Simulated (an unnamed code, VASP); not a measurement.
**Ga2PtSeS4 (1T-PtSSe under alpha-Ga2S3 ferroelectric layer, AC): VASP beside the unnamed code**

One calculation is typed for both programs; each brings its own data sets. How far apart do they land? The cell is taken from a series of runs on this material, whose earlier steps may have relaxed, scaled, displaced or heated it; both programs get it as it stands.

Main program and level: unnamed code; plane waves, with VASP 6.6.1 beside it; PBE with D3(BJ).

## Step 1: The starting structure

The cell holds 8 atoms: 1 Se, 1 Pt, 4 S and 2 Ga. Its edges and angles: a = 3.618 Å, b = 3.618 Å, c = 29.237 Å, α = 90.0°, β = 90.0°, γ = 120.0°. Vacuum lies along c.

Structure file:

```cif
data_structure
_symmetry_space_group_name_H-M 'P 1'
_symmetry_Int_Tables_number 1
_cell_length_a 3.6176
_cell_length_b 3.6176
_cell_length_c 29.2372
_cell_angle_alpha 90.000
_cell_angle_beta 90.000
_cell_angle_gamma 120.000
_cell_volume 331.37
loop_
_atom_site_label
_atom_site_type_symbol
_atom_site_fract_x
_atom_site_fract_y
_atom_site_fract_z
_atom_site_occupancy
Se1 Se 0.66667 0.33333 0.30783 1
Pt2 Pt 0.00000 0.00000 0.35439 1
S3 S 0.33333 0.66667 0.39566 1
S4 S 0.66667 0.33333 0.48961 1
S5 S 0.00000 0.00000 0.60074 1
S6 S 0.66667 0.33333 0.69217 1
Ga7 Ga 0.00000 0.00000 0.52538 1
Ga8 Ga 0.33333 0.66667 0.65310 1
```

## Step 2: VASP: single point, PBE with D3(BJ)

With cell and atoms fixed, the geometry can't cause a difference; cores, projectors, grids and the points listed under the comparison can.

Lines of VASP's logs that name or quote its potential files are left out.

The input, INCAR:

```
SYSTEM = Ga2PtSeS4
PREC = Accurate
ENCUT = 400
EDIFF = 1E-06
NELM = 120
ISMEAR = -1
SIGMA = 0.02585
LREAL = .FALSE.
ALGO = Normal
GGA = PE
IVDW = 12
NBANDS = 41
LASPH = .TRUE.
LORBIT = 11
LWAVE = .FALSE.
LCHARG = .FALSE.
ISIF = 2
LDIPOL = .TRUE.
IDIPOL = 3
DIPOL = 0.5 0.5 0.503
LVHAR = .TRUE.
GGA_COMPAT = .FALSE.
EFERMI = MIDGAP
NELMDL = -8
KPAR = 2
```

The input, POSCAR:

```
Ga2PtSeS4
1.0
    3.6176007707      0.0000000000      0.0000000000
   -1.8088003854      3.1329341682      0.0000000000
    0.0000000000      0.0000000000     29.2372033941
Se Pt S Ga
1 1 4 2
Direct
    0.6666666667      0.3333333333      0.3078269792
    0.0000000000      1.0000000000      0.3543908374
    0.3333333334      0.6666666666      0.3956596023
    0.6666666667      0.3333333333      0.4896074360
    0.0000000000      1.0000000000      0.6007388118
    0.6666666667      0.3333333333      0.6921730208
    0.0000000000      1.0000000000      0.5253756406
    0.3333333334      0.6666666666      0.6531015002
```

The input, KPOINTS:

```
Automatic mesh
0
Gamma
18 18 1
0 0 0
```

The projector-augmented-wave data sets are Se, Pt, S and Ga_d (PBE family, release 64).

The run is started by

```sh
> mpirun -np 2 vasp_std
```

Numbers of over 12 decimals in the logs are rounded to 6 here.

What it wrote:

```text
[banner, memory and clock lines left out]
running    2 mpi-ranks, on    1 nodes
 distrk:  each k-point on    1 cores,    2 groups
 distr:  one band on    1 cores,    1 groups

 POSCAR found type information on POSCAR SePtS Ga
 POSCAR found :  4 types and       8 ions
 LDA part: xc-table for (Slater+PW92), standard interpolation
 POSCAR, INCAR and KPOINTS ok, starting setup
 FFT: planning ... GRIDC
 FFT: planning ... GRID_SOFT
 FFT: planning ... GRID
 WAVECAR not read
 entering main loop
       N       E                     dE             d eps       ncg     rms          rms(c)
DAV:   1     0.530279467065E+03    0.53028E+03   -0.24873E+04  3274   0.134E+03
DAV:   2     0.370858108311E+02   -0.49319E+03   -0.47278E+03  3834   0.334E+02
DAV:   3    -0.336248837117E+02   -0.70711E+02   -0.69059E+02  3764   0.129E+02
DAV:   4    -0.378298935767E+02   -0.42050E+01   -0.41679E+01  4367   0.340E+01
DAV:   5    -0.379407352631E+02   -0.11084E+00   -0.11071E+00  4098   0.491E+00
DAV:   6    -0.379462152269E+02   -0.54800E-02   -0.54788E-02  4691   0.106E+00
DAV:   7    -0.379463153905E+02   -0.10016E-03   -0.10015E-03  4194   0.141E-01
DAV:   8    -0.379463178583E+02   -0.24677E-05   -0.24674E-05  4402   0.215E-02    0.185E+01
DAV:   9    -0.360714014890E+02    0.18749E+01   -0.72340E+00  3958   0.329E+01    0.123E+01
DAV:  10    -0.359802631019E+02    0.91138E-01   -0.36898E+00  3843   0.125E+01    0.528E+00
DAV:  11    -0.358857720182E+02    0.94491E-01   -0.42756E-01  3692   0.573E+00    0.168E+00
DAV:  12    -0.358771820510E+02    0.85900E-02   -0.11570E-01  4234   0.198E+00    0.579E-01
DAV:  13    -0.358745760980E+02    0.26060E-02   -0.19747E-02  3692   0.894E-01    0.311E-01
DAV:  14    -0.358748238816E+02   -0.24778E-03   -0.26918E-03  4028   0.340E-01    0.159E-01
[...]
DAV:  22    -0.358751639436E+02   -0.57723E-04   -0.45506E-06  2644   0.480E-03    0.245E-03
DAV:  23    -0.358751719549E+02   -0.80113E-05   -0.83659E-07  2628   0.259E-03    0.169E-03
DAV:  24    -0.358751766292E+02   -0.46743E-05   -0.11321E-07  2260   0.161E-03    0.921E-04
DAV:  25    -0.358751795795E+02   -0.29503E-05   -0.14483E-07  2244   0.149E-03    0.849E-04
DAV:  26    -0.358751812791E+02   -0.16996E-05   -0.38657E-08  2265   0.963E-04    0.534E-04
DAV:  27    -0.358751831404E+02   -0.18612E-05   -0.50168E-08  2126   0.771E-04    0.183E-04
DAV:  28    -0.358751841981E+02   -0.10578E-05   -0.31812E-08  2137   0.641E-04    0.610E-04
DAV:  29    -0.358751843104E+02   -0.11231E-06   -0.71772E-09  2061   0.428E-04
   1 F= -.38291593E+02 E0= -.38291593E+02  d E =-.165638E-08
```

From OUTCAR (step 2):

```text
ion  position               nearest neighbor table
   1  0.667  0.333  0.308-   2 2.49   2 2.49   2 2.49
   2  0.000  0.000  0.354-   3 2.41   3 2.41   3 2.41   1 2.49   1 2.49   1 2.49
   3  0.333  0.667  0.396-   2 2.41   2 2.41   2 2.41
   4  0.667  0.333  0.490-   7 2.34   7 2.34   7 2.34
   5  0.000  0.000  0.601-   7 2.20   8 2.59   8 2.59   8 2.59
   6  0.667  0.333  0.692-   8 2.38   8 2.38   8 2.38
   7  0.000  0.000  0.525-   5 2.20   4 2.34   4 2.34   4 2.34
   8  0.333  0.667  0.653-   6 2.38   6 2.38   6 2.38   5 2.59   5 2.59   5 2.59

  LATTYP: Found a hexagonal cell.
 ALAT       =     3.6176007707
 C/A-ratio  =     8.0819319895

 Subroutine GETGRP returns: Found  6 space group operations
 (whereof  6 operations were pure point group operations)

The static configuration has the point symmetry C_3v.

 Found     37 irreducible k-points:

   k-points           NKPTS =     37   k-points in BZ     NKDIM =     37   number of bands    NBANDS=     41

   dimension x,y,z NGX =    24 NGY =   24 NGZ =  192
   dimension x,y,z NGXF=    48 NGYF=   48 NGZF=  384

   ENCUT  =  400.0 eV  29.40 Ry    5.42 a.u.   5.90  5.90 47.68*2*pi/ulx,y,z

   NELECT =      66.0000    total number of electrons

 k-points in reciprocal lattice and weights: Automatic mesh
   0.00000000  0.00000000  0.00000000       0.003
   0.05555556  0.00000000  0.00000000       0.019
   0.11111111  0.00000000  0.00000000       0.019
   0.16666667  0.00000000  0.00000000       0.019
   0.22222222  0.00000000  0.00000000       0.019
   0.27777778  0.00000000  0.00000000       0.019
   0.33333333  0.00000000  0.00000000       0.019
   0.38888889  0.00000000  0.00000000       0.019
   0.44444444  0.00000000  0.00000000       0.019
[...]
0.33333333  0.27777778  0.00000000       0.037
   0.33333333  0.33333333  0.00000000       0.006

 dipolmoment           0.000000      0.000000      0.118567 electrons x Angstroem

 average (electrostatic) potential at core
       1 -59.5156       2 -75.6402       3 -92.7335       4 -92.5099       5 -91.3602
       6 -90.9932       7 -71.2614       8 -70.3293

 E-fermi :  -0.2851

 k-point     1 :       0.0000    0.0000    0.0000
  band No.  band energies     occupation
    ...
     29      -1.3623      2.00000
     30      -1.0521      2.00000
     31      -1.0521      2.00000
     32      -0.9450      2.00000
     33      -0.9450      2.00000
     34       1.1455      0.00000
     35       1.6257      0.00000
     36       1.6257      0.00000
     37       2.3139      0.00000
     38       3.4215      0.00000
    ...

 k-point     2 :       0.0556    0.0000    0.0000
  band No.  band energies     occupation
    ...
     29      -1.3693      2.00000
     30      -1.2382      2.00000
     31      -1.2263      2.00000
     32      -0.9865      2.00000
     33      -0.8357      2.00000
     34       1.2858      0.00000
     35       1.4338      0.00000
     36       1.5703      0.00000
     37       2.4745      0.00000
     38       3.5002      0.00000
    ...

 k-point     3 :       0.1111    0.0000    0.0000
  band No.  band energies     occupation
    ...
     29      -1.5487      2.00000
     30      -1.4854      2.00000
     31      -1.2581      2.00000
     32      -1.0996      2.00000
     33      -0.7565      2.00000
     34       0.8679      0.00000
     35       1.4355      0.00000
     36       1.7158      0.00000
     37       2.7497      0.00000
     38       3.6928      0.00000
    ...

 Edisp (eV)   -2.41641

  Total      -0.22016    -0.22016    -0.20889     0.00000    -0.00000    -0.00000
  in kB      -1.06449    -1.06449    -1.00999     0.00000    -0.00000    -0.00000
  external pressure =       -1.05 kB  Pullay stress =        0.00 kB

  energy-cutoff  :      400.00
  volume of cell :      331.37
      direct lattice vectors                 reciprocal lattice vectors
     3.617600771  0.000000000  0.000000000     0.276426301  0.159594799  0.000000000
    -1.808800385  3.132934168  0.000000000     0.000000000  0.319189599  0.000000000
     0.000000000  0.000000000 29.237203394     0.000000000  0.000000000  0.034202998

 POSITION                                       TOTAL-FORCE (eV/Angst)
 -----------------------------------------------------------------------------------
      1.80880      1.04431      9.00000         0.000000     -0.000000      0.002740
      0.00000      0.00000     10.36140         0.000000      0.000000      0.028391
      0.00000      2.08862     11.56798        -0.000000      0.000000     -0.032407
      1.80880      1.04431     14.31475         0.000000      0.000000     -0.006531
      0.00000      0.00000     17.56392        -0.000000      0.000000     -0.035988
      1.80880      1.04431     20.23720         0.000000      0.000000     -0.001456
      0.00000      0.00000     15.36051         0.000000      0.000000      0.028430
      0.00000      2.08862     19.09486        -0.000000     -0.000000      0.016821
 -----------------------------------------------------------------------------------
    total drift:                                0.000001      0.000002     -0.001437

  FREE ENERGIE OF THE ION-ELECTRON SYSTEM (eV)
  ---------------------------------------------------
  free  energy   TOTEN  =       -38.2915931374 eV

  energy  without entropy=      -38.2915931358  energy(sigma->0) =      -38.29159314

 vacuum level on the upper side and lower side of the slab         6.071         4.178

 total charge
# of ion       s       p       d       tot
------------------------------------------
    1        1.478   2.269   0.060   3.807
    2        0.684   0.740   7.987   9.411
    3        1.361   2.265   0.000   3.626
    4        1.349   2.376   0.000   3.725
    5        1.345   2.397   0.000   3.742
    6        1.353   2.358   0.000   3.711
    7        0.835   0.778  10.057  11.670
    8        0.777   0.666  10.062  11.504
--------------------------------------------------
tot          9.182  13.849  28.165  51.196

[... 3 further parts left out ...]
```

(Part 1 of 2 ends here.)

[Lines on the potential files, build, host, timing and source positions are cut from VASP's logs without a mark.]

[Logs are printed without paths, hosts, clocks, repeated set-up lines and the standing remarks that a program may print on its own settings, such as how far it seeks lower states.]

[Hosts, paths, dates, database ids (printed as entryN), source tags and the programs' standing remarks are cut or masked in the printed files.]

[VASP runs that did not converge can be left out without a line of their own.]
